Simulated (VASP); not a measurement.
Level of theory: SCAN meta-GGA, VASP's PBE PAW potentials (set 64) (plane waves; VASP).

A VASP calculation is set up with these files.

INCAR:
```
SYSTEM = Tb
PREC = Accurate
ENCUT = 520
EDIFF = 1E-7
NELM = 100
ALGO = Normal
LREAL = .FALSE.
LASPH = .TRUE.
ISMEAR = 1
SIGMA = 0.1
METAGGA = SCAN
LMIXTAU = .TRUE.
LMAXMIX = 6
LWAVE = .FALSE.
LCHARG = .FALSE.
ISIF = 4
IBRION = 2
NSW = 30
EDIFFG = -0.01
```

POSCAR:
```
Tb
1
    1.8256175572    -3.1620619005     0.0000000000
    1.8256175572     3.1620619005     0.0000000000
    0.0000000000     0.0000000000     5.5727688117
Tb
2
Direct
  0.3333330000   0.6666670000   0.2500000000
  0.6666670000   0.3333330000   0.7500000000
```

File KPOINTS:
```
Automatic mesh
0
Gamma
12 12 7
0 0 0
```

POTCAR, in this order: Tb_3 (PBE.64 set). Program: vasp_std.

What VASP printed:

OSZICAR:
```
...
DAV:   6    -0.938859008219E+02    0.25988E+01   -0.85468E-01  2051   0.957E+00    0.146E+01
DAV:   7    -0.924385761437E+02    0.14473E+01   -0.56008E-01  2251   0.748E+00    0.135E+00
DAV:   8    -0.935656131141E+02   -0.11270E+01   -0.57924E-01  2136   0.708E+00    0.287E+00
DAV:   9    -0.935583819189E+02    0.72312E-02   -0.17177E-01  1986   0.618E+00    0.141E+00
DAV:  10    -0.935614247339E+02   -0.30428E-02   -0.68814E-03  2311   0.959E-01    0.115E+00
DAV:  11    -0.935600774423E+02    0.13473E-02   -0.23499E-02  2001   0.233E+00    0.889E-01
DAV:  12    -0.935786717492E+02   -0.18594E-01   -0.17752E-02  2001   0.193E+00    0.128E-01
DAV:  13    -0.935646551315E+02    0.14017E-01   -0.75075E-02  1976   0.374E+00    0.426E-01
DAV:  14    -0.935644322964E+02    0.22284E-03   -0.98084E-04  2276   0.373E-01    0.428E-01
DAV:  15    -0.935683685775E+02   -0.39363E-02   -0.68707E-03  1991   0.109E+00    0.388E-01
DAV:  16    -0.935685147488E+02   -0.14617E-03   -0.11304E-03  2016   0.484E-01    0.268E-01
DAV:  17    -0.935672088763E+02    0.13059E-02   -0.58747E-03  1981   0.112E+00    0.683E-02
DAV:  18    -0.935669987044E+02    0.21017E-03   -0.28523E-03  1976   0.752E-01    0.122E-01
DAV:  19    -0.935665786441E+02    0.42006E-03   -0.71615E-04  1996   0.342E-01    0.490E-02
DAV:  20    -0.935664785749E+02    0.10007E-03   -0.10416E-03  1991   0.478E-01    0.229E-02
DAV:  21    -0.935663999536E+02    0.78621E-04   -0.26258E-04  2036   0.232E-01    0.485E-03
DAV:  22    -0.935663800333E+02    0.19920E-04   -0.18118E-05  2201   0.542E-02    0.113E-02
DAV:  23    -0.935663630829E+02    0.16950E-04   -0.14107E-05  2026   0.508E-02    0.108E-02
DAV:  24    -0.935663552747E+02    0.78082E-05   -0.66592E-06  2046   0.380E-02    0.808E-03
DAV:  25    -0.935663422215E+02    0.13053E-04   -0.23998E-06  2076   0.212E-02    0.528E-03
DAV:  26    -0.935663447855E+02   -0.25639E-05   -0.35319E-06  2006   0.259E-02    0.190E-03
DAV:  27    -0.935663446058E+02    0.17965E-06   -0.60257E-07  2136   0.114E-02    0.266E-03
DAV:  28    -0.935663453235E+02   -0.71770E-06   -0.52169E-07  2031   0.929E-03    0.391E-03
DAV:  29    -0.935663476232E+02   -0.22997E-05   -0.11029E-07  1283   0.475E-03    0.203E-03
DAV:  30    -0.935663487619E+02   -0.11387E-05   -0.59469E-08  1118   0.352E-03    0.180E-03
DAV:  31    -0.935663484548E+02    0.30716E-06   -0.34587E-08  1043   0.240E-03    0.964E-04
DAV:  32    -0.935663478311E+02    0.62370E-06   -0.24101E-08  1048   0.229E-03    0.430E-04
DAV:  33    -0.935663482934E+02   -0.46234E-06   -0.85236E-09  1023   0.133E-03    0.158E-04
DAV:  34    -0.935663480902E+02    0.20322E-06   -0.20702E-09  1033   0.510E-04    0.946E-05
DAV:  35    -0.935663481287E+02   -0.38493E-07   -0.39943E-10  1018   0.212E-04
   1 F= -.93566348E+02 E0= -.93565466E+02  d E =-.935663E+02
       N       E                     dE             d eps       ncg     rms          rms(c)
DAV:   1    -0.935697505099E+02   -0.34024E-02   -0.14855E-01  1986   0.292E+00    0.240E-01
DAV:   2    -0.935678763823E+02    0.18741E-02   -0.34030E-03  2306   0.540E-01    0.166E-01
DAV:   3    -0.935678278540E+02    0.48528E-04   -0.77909E-04  2136   0.337E-01    0.807E-02
DAV:   4    -0.935678369278E+02   -0.90738E-05   -0.78091E-04  2056   0.350E-01    0.435E-02
DAV:   5    -0.935677942677E+02    0.42660E-04   -0.55970E-04  1976   0.312E-01    0.281E-02
DAV:   6    -0.935677707520E+02    0.23516E-04   -0.10972E-04  1986   0.108E-01    0.135E-02
DAV:   7    -0.935677810076E+02   -0.10256E-04   -0.47730E-05  2006   0.836E-02    0.114E-02
DAV:   8    -0.935677761275E+02    0.48800E-05   -0.26449E-05  1981   0.698E-02    0.358E-03
DAV:   9    -0.935677774293E+02   -0.13017E-05   -0.12257E-05  1996   0.493E-02    0.214E-03
DAV:  10    -0.935677763288E+02    0.11005E-05   -0.11866E-06  2141   0.149E-02    0.102E-03
DAV:  11    -0.935677766710E+02   -0.34216E-06   -0.12606E-07  1699   0.495E-03    0.259E-04
DAV:  12    -0.935677772098E+02   -0.53881E-06   -0.16650E-07  1940   0.575E-03    0.984E-05
DAV:  13    -0.935677772880E+02   -0.78203E-07   -0.84957E-08  1103   0.410E-03
   2 F= -.93567777E+02 E0= -.93567070E+02  d E =-.142916E-02
       N       E                     dE             d eps       ncg     rms          rms(c)
DAV:   1    -0.935700945230E+02   -0.23173E-02   -0.12528E-01  1986   0.268E+00    0.219E-01
DAV:   2    -0.935684994148E+02    0.15951E-02   -0.28731E-03  2306   0.496E-01    0.157E-01
DAV:   3    -0.935684751118E+02    0.24303E-04   -0.61332E-04  2156   0.294E-01    0.807E-02
DAV:   4    -0.935684768787E+02   -0.17670E-05   -0.66566E-04  2041   0.322E-01    0.437E-02
DAV:   5    -0.935684378569E+02    0.39022E-04   -0.42548E-04  1976   0.271E-01    0.282E-02
DAV:   6    -0.935684181579E+02    0.19699E-04   -0.88708E-05  1986   0.938E-02    0.120E-02
DAV:   7    -0.935684271939E+02   -0.90360E-05   -0.40015E-05  2011   0.758E-02    0.104E-02
DAV:   8    -0.935684244287E+02    0.27652E-05   -0.21267E-05  1986   0.627E-02    0.422E-03
DAV:   9    -0.935684251050E+02   -0.67628E-06   -0.10663E-05  1996   0.459E-02    0.226E-03
DAV:  10    -0.935684242837E+02    0.82128E-06   -0.57079E-07  2186   0.102E-02    0.929E-04
DAV:  11    -0.935684242847E+02   -0.96338E-09   -0.21732E-07  2041   0.648E-03
   3 F= -.93568424E+02 E0= -.93567885E+02  d E =-.207616E-02
       N       E                     dE             d eps       ncg     rms          rms(c)
DAV:   1    -0.935747444676E+02   -0.63202E-02   -0.50084E-01  1986   0.534E+00    0.438E-01
DAV:   2    -0.935681924526E+02    0.65520E-02   -0.11647E-02  2296   0.990E-01    0.315E-01
DAV:   3    -0.935681278469E+02    0.64606E-04   -0.23467E-03  2146   0.566E-01    0.172E-01
DAV:   4    -0.935680454420E+02    0.82405E-04   -0.28466E-03  2046   0.660E-01    0.978E-02
DAV:   5    -0.935678876672E+02    0.15777E-03   -0.15729E-03  1986   0.516E-01    0.615E-02
DAV:   6    -0.935678403414E+02    0.47326E-04   -0.35793E-04  1976   0.197E-01    0.203E-02
DAV:   7    -0.935678829475E+02   -0.42606E-04   -0.17183E-04  2006   0.164E-01    0.200E-02
DAV:   8    -0.935678814916E+02    0.14559E-05   -0.11077E-04  1976   0.145E-01    0.975E-03
DAV:   9    -0.935678778923E+02    0.35993E-05   -0.70930E-05  1986   0.119E-01    0.410E-03
DAV:  10    -0.935678746525E+02    0.32398E-05   -0.27781E-06  2221   0.222E-02    0.998E-04
DAV:  11    -0.935678732678E+02    0.13847E-05   -0.21538E-06  2026   0.207E-02    0.356E-04
DAV:  12    -0.935678731348E+02    0.13304E-06   -0.25831E-07  2046   0.710E-03    0.384E-04
DAV:  13    -0.935678727574E+02    0.37735E-06   -0.10908E-07  1383   0.452E-03    0.265E-04
DAV:  14    -0.935678724204E+02    0.33705E-06   -0.32727E-08  1008   0.227E-03    0.225E-04
DAV:  15    -0.935678725117E+02   -0.91296E-07   -0.60522E-09  1003   0.102E-03
   4 F= -.93567873E+02 E0= -.93567673E+02  d E =-.152438E-02
       N       E                     dE             d eps       ncg     rms          rms(c)
DAV:   1    -0.935722473344E+02   -0.43749E-02   -0.27718E-01  1986   0.398E+00    0.322E-01
DAV:   2    -0.935687508041E+02    0.34965E-02   -0.62556E-03  2306   0.734E-01    0.235E-01
DAV:   3    -0.935686639046E+02    0.86900E-04   -0.12411E-03  2141   0.417E-01    0.127E-01
DAV:   4    -0.935684610405E+02    0.20286E-03   -0.14224E-03  2106   0.462E-01    0.667E-02
DAV:   5    -0.935684870293E+02   -0.25989E-04   -0.76454E-04  1976   0.359E-01    0.459E-02
DAV:   6    -0.935685101116E+02   -0.23082E-04   -0.18578E-04  1986   0.136E-01    0.149E-02
DAV:   7    -0.935685165038E+02   -0.63922E-05   -0.82573E-05  1996   0.110E-01    0.128E-02
DAV:   8    -0.935685229646E+02   -0.64608E-05   -0.46232E-05  1976   0.928E-02    0.795E-03
DAV:   9    -0.935685159014E+02    0.70632E-05   -0.27599E-05  1976   0.735E-02    0.410E-03
DAV:  10    -0.935685164054E+02   -0.50403E-06   -0.35579E-07  2441   0.785E-03    0.798E-04
DAV:  11    -0.935685165571E+02   -0.15169E-06   -0.13233E-06  2006   0.161E-02    0.123E-03
DAV:  12    -0.935685165337E+02    0.23405E-07   -0.49763E-08  1048   0.304E-03
   5 F= -.93568517E+02 E0= -.93568069E+02  d E =-.216841E-02
```

**OUTCAR**
```
------------------------ aborting loop because EDIFF is reached ----------------------------------------
  FORCE on cell =-STRESS in cart. coord.  units (eV):
  Direction    XX          YY          ZZ          XY          YZ          ZX
  --------------------------------------------------------------------------------------
  Total       -0.5203011     -0.5203010     -0.5181571     -0.0000000     -0.0000000      0.0000000
  in kB      -12.9563942    -12.9563907    -12.9030048     -0.0000000     -0.0000000      0.0000000
  external PRESSURE =     -12.9385966 kB  Pullay stress =       0.0000000 kB
  volume of cell :       64.34
      direct lattice vectors                 reciprocal lattice vectors
     1.814020072 -3.141974501 -0.000000000     0.275630908 -0.159135601  0.000000000
     1.814020072  3.141974501  0.000000000     0.275630908  0.159135601 -0.000000000
     0.000000000  0.000000000  5.644252752     0.000000000 -0.000000000  0.177171371
 POSITION                                       TOTAL-FORCE (eV/Angst)
 -----------------------------------------------------------------------------------
      1.81402      1.04733      1.41106         0.000000     -0.000000      0.000000
      1.81402     -1.04733      4.23319        -0.000000      0.000000      0.000000
 -----------------------------------------------------------------------------------
    total drift:                                0.000004      0.000111     -0.000012
  FREE ENERGIE OF THE ION-ELECTRON SYSTEM (eV)
  ---------------------------------------------------
  free  energy   TOTEN  =       -93.5685165337 eV

  energy  without entropy=      -93.5671729177  energy(sigma->0) =      -93.56806866

 reached required accuracy - stopping structural energy minimisation
```
(Selected blocks of OUTCAR.)

File CONTCAR:
```
Tb
   1.00000000000000
     1.8140200718897233   -3.1419745011298961   -0.0000000000000000
     1.8140200718897233    3.1419745011298961    0.0000000000000000
     0.0000000000000000    0.0000000000000000    5.6442527521215000
  Tb
     2
Direct
     0.3333330000000032    0.6666669999999968    0.2500000000000000
     0.6666669999999968    0.3333330000000032    0.7500000000000000
```

**OUTCAR**
```
 val. band max:        3.1061419104   @ k =   0.2500   0.2500   0.4286

 cond. band min:       3.1233766277   @ k =   0.2500   0.1667   0.4286


 Fermi energy:         3.1125552594

 k-point     1 :       0.0000    0.0000    0.0000
  band No.  band energies     occupation
      1     -20.3499      2.00000
      2     -19.7042      2.00000
      3     -19.7042      2.00000
      4     -19.5777      2.00000
      5     -19.5777      2.00000
      6     -19.5048      2.00000
      7      -2.1195      2.00000
      8       0.9009      2.00000
      9       4.5346     -0.00000
     10       4.9866     -0.00000
     11       4.9866     -0.00000
     12       5.4499      0.00000
     13       5.7531      0.00000

 k-point     2 :       0.0833    0.0000    0.0000
  band No.  band energies     occupation
      1     -20.3328      2.00000
      2     -19.7387      2.00000
      3     -19.7162      2.00000
      4     -19.6144      2.00000
      5     -19.5817      2.00000
      6     -19.5132      2.00000
      7      -1.9458      2.00000
      8       1.0658      2.00000
      9       4.3107     -0.00000
     10       4.5803     -0.00000
     11       5.1509      0.00000
     12       5.5499      0.00000
     13       5.7561      0.00000

 k-point     3 :       0.1667    0.0000    0.0000
  band No.  band energies     occupation
      1     -20.2835      2.00000
      2     -19.8333      2.00000
      3     -19.7477      2.00000
      4     -19.7116      2.00000
      5     -19.5937      2.00000
      6     -19.5384      2.00000
      7      -1.4515      2.00000
      8       1.5017      2.00000
      9       3.7608     -0.00000
     10       3.9578     -0.00000
     11       5.1169      0.00000
     12       5.6344      0.00000
     13       5.6356      0.00000

 k-point     4 :       0.2500    0.0000    0.0000
  band No.  band energies     occupation
      1     -20.2090      2.00000
      2     -19.9629      2.00000
      3     -19.8377      2.00000
...
```

The 4f electrons are frozen in the core of the lanthanide potential, so 4f levels and their magnetism are missing. The run is not spin-polarised. It gives a metal: the band maximum and minimum printed above are only mesh levels on either side of the Fermi energy, not the edges of a gap.

The crystal is elemental Tb in the hcp structure. This cell is one point of a volume scan, at 1.03 of the reference volume. Symmetry was kept, so distortions that lower it aren't found.
